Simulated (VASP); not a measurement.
These are LDA (Ceperley-Alder, Perdew-Zunger), VASP's LDA PAW potentials (set 64) (plane waves; VASP 6.6.1) values and carry that method's errors.

VASP ran on this input.

File KPOINTS:
```
Automatic mesh
0
Gamma
5 5 2
0 0 0
```

### INCAR
```
ALGO = Normal
EDIFF = 1E-6
ENCUT = 300
ISIF = 2
ISMEAR = 0
LASPH = .TRUE.
LCHARG = .FALSE.
LMAXMIX = 6
LREAL = .FALSE.
LWAVE = .FALSE.
NELM = 100
PREC = Accurate
SIGMA = 0.1
SYSTEM = La2Ni2I
```

POSCAR:
```
La2Ni2I
1
    4.1222200000     0.0000000000     0.0000000000
   -2.0611100000     3.5699470000     0.0000000000
    0.0000000000     0.0000000000     8.8589200000
La Ni I
2 2 1
Direct
  0.0008080000   0.0106470000   0.2058120000
 -0.0266480000  -0.0038360000   0.7912750000
  0.3327190000   0.6534320000  -0.0022570000
  0.6823170000   0.3392920000   0.0021690000
  0.6774700000   0.3337970000   0.5030000000
```

POTCAR, in this order: La Ni I (LDA.64 set). Program: vasp_std.

The resulting files:

**OSZICAR**
```
       N       E                     dE             d eps       ncg     rms          rms(c)
DAV:   1     0.395719698277E+03    0.39572E+03   -0.13252E+04  1508   0.153E+03
DAV:   2     0.541595292288E+02   -0.34156E+03   -0.33525E+03  2044   0.344E+02
DAV:   3    -0.203676164451E+02   -0.74527E+02   -0.72608E+02  2393   0.175E+02
DAV:   4    -0.322858073731E+02   -0.11918E+02   -0.11479E+02  2856   0.674E+01
DAV:   5    -0.337284577925E+02   -0.14427E+01   -0.13834E+01  2616   0.241E+01    0.206E+01
DAV:   6    -0.465099553335E+02   -0.12781E+02   -0.21756E+02  2390   0.174E+02    0.412E+01
DAV:   7    -0.334629929754E+02    0.13047E+02   -0.49917E+01  2272   0.736E+01    0.136E+01
DAV:   8    -0.297150386043E+02    0.37480E+01   -0.12866E+01  2656   0.421E+01    0.371E+00
DAV:   9    -0.305008524807E+02   -0.78581E+00   -0.89897E+00  2792   0.178E+01    0.112E+01
DAV:  10    -0.300712866421E+02    0.42957E+00   -0.11630E+01  2976   0.258E+01    0.443E+00
DAV:  11    -0.299103739874E+02    0.16091E+00   -0.66393E-01  2480   0.116E+01    0.290E+00
DAV:  12    -0.298314190496E+02    0.78955E-01   -0.38206E-01  2360   0.720E+00    0.117E+00
DAV:  13    -0.298302480050E+02    0.11710E-02   -0.15836E-01  2840   0.320E+00    0.505E-01
DAV:  14    -0.298380185956E+02   -0.77706E-02   -0.33289E-02  2888   0.175E+00    0.102E+00
DAV:  15    -0.298359887730E+02    0.20298E-02   -0.69565E-03  2792   0.917E-01    0.944E-01
DAV:  16    -0.298289403063E+02    0.70485E-02   -0.20799E-02  2600   0.122E+00    0.105E-01
DAV:  17    -0.298291779709E+02   -0.23766E-03   -0.19795E-03  2560   0.364E-01    0.119E-01
DAV:  18    -0.298290883160E+02    0.89655E-04   -0.29899E-04  2760   0.235E-01    0.699E-02
DAV:  19    -0.298290667976E+02    0.21518E-04   -0.38611E-04  2976   0.152E-01    0.372E-02
DAV:  20    -0.298290805399E+02   -0.13742E-04   -0.19690E-04  2696   0.117E-01    0.510E-02
DAV:  21    -0.298290597006E+02    0.20839E-04   -0.29235E-05  2472   0.575E-02    0.185E-02
DAV:  22    -0.298290582717E+02    0.14289E-05   -0.60116E-06  1904   0.178E-02    0.110E-02
DAV:  23    -0.298290579793E+02    0.29239E-06   -0.67337E-07  1144   0.136E-02
   1 F= -.29829058E+02 E0= -.29812583E+02  d E =-.329508E-01
```

**OUTCAR**
```
------------------------ aborting loop because EDIFF is reached ----------------------------------------
  FORCE on cell =-STRESS in cart. coord.  units (eV):
  Direction    XX          YY          ZZ          XY          YZ          ZX
  --------------------------------------------------------------------------------------
  Total       -3.3497489     -3.8312177     -4.1788159      0.1032658      0.0677045      0.2720109
  in kB      -41.1669905    -47.0840371    -51.3558717      1.2690933      0.8320595      3.3428987
  external PRESSURE =     -46.5356331 kB  Pullay stress =       0.0000000 kB
  volume of cell :      130.37
      direct lattice vectors                 reciprocal lattice vectors
     4.122220000  0.000000000  0.000000000     0.242587732  0.140058102  0.000000000
    -2.061110000  3.569947000  0.000000000     0.000000000  0.280116203  0.000000000
     0.000000000  0.000000000  8.858920000     0.000000000  0.000000000  0.112880577
 POSITION                                       TOTAL-FORCE (eV/Angst)
 -----------------------------------------------------------------------------------
     -0.01861      0.03801      1.82327         0.168436     -0.031805     -0.301075
      1.95917      3.55625      7.00984         0.125748     -0.040378      0.358719
      0.02475      2.33272      8.83893         0.097420      0.329375      0.046718
      2.11334      1.21125      0.01921        -0.279431     -0.263468     -0.035259
      2.10469      1.19164      4.45604        -0.112173      0.006275     -0.069103
 -----------------------------------------------------------------------------------
    total drift:                                0.000738     -0.000782      0.000122
  FREE ENERGIE OF THE ION-ELECTRON SYSTEM (eV)
  ---------------------------------------------------
  free  energy   TOTEN  =       -29.8290579793 eV

  energy  without entropy=      -29.7961071647  energy(sigma->0) =      -29.81258257
```
(Selected blocks of OUTCAR.)

OUTCAR:
```
 val. band max:        7.8836656433   @ k =  -0.2000  -0.4000   0.5000

 cond. band min:       7.8888665222   @ k =   0.4000   0.2000   0.0000


 Fermi energy:         7.8853174233

 k-point     1 :       0.0000    0.0000    0.0000
  band No.  band energies     occupation
      1     -24.9201      2.00000
      2     -24.8753      2.00000
      3      -9.2280      2.00000
      4      -8.5654      2.00000
      5      -8.4615      2.00000
      6      -8.4553      2.00000
      7      -8.4043      2.00000
      8      -8.4005      2.00000
      9      -6.5303      2.00000
     10       2.6073      2.00000
     11       2.9029      2.00000
     12       4.6685      2.00000
     13       4.7589      2.00000
     14       4.8466      2.00000
     15       5.1875      2.00000
     16       5.3373      2.00000
     17       5.5194      2.00000
     18       5.5471      2.00000
     19       5.7962      2.00000
     20       5.8187      2.00000
     21       6.5179      2.00000
     22       6.5856      2.00000
     23       6.6938      2.00000
     24       6.7847      2.00000
     25       8.3066      0.00000
     26       8.7268      0.00000
     27       8.8099      0.00000
     28       9.2086      0.00000
     29       9.2309      0.00000

 k-point     2 :       0.2000    0.0000    0.0000
  band No.  band energies     occupation
      1     -24.9040      2.00000
      2     -24.8606      2.00000
      3      -9.1495      2.00000
      4      -8.6770      2.00000
      5      -8.5846      2.00000
      6      -8.5351      2.00000
      7      -8.5023      2.00000
      8      -8.4474      2.00000
      9      -6.4144      2.00000
     10       2.8134      2.00000
     11       3.0447      2.00000
     12       3.9078      2.00000
     13       4.4481      2.00000
     14       5.1177      2.00000
     15       5.2314      2.00000
     16       5.2961      2.00000
     17       5.3716      2.00000
     18       5.4189      2.00000
     19       5.9691      2.00000
...
```

At this cut-off the stress carries a Pulay error, which pulls relaxed volumes low. Unless said otherwise, spin-orbit coupling is left out, though it shifts the bands of the heavy elements here.

The structure comes from a computed database's La2Ni2I entry, with the atoms shifted slightly off their sites at random, which breaks the symmetry and adds to the forces; how the compound stands against other phases isn't given here. The cell was not relaxed at this level. The k-mesh is coarse (spacing up to 0.35 per Å, 2π included), so the numbers may not be converged in it. The run is not spin-polarised, so no magnetic state was tried. The electron count is odd and the run is not spin-polarised, which forces a metal.
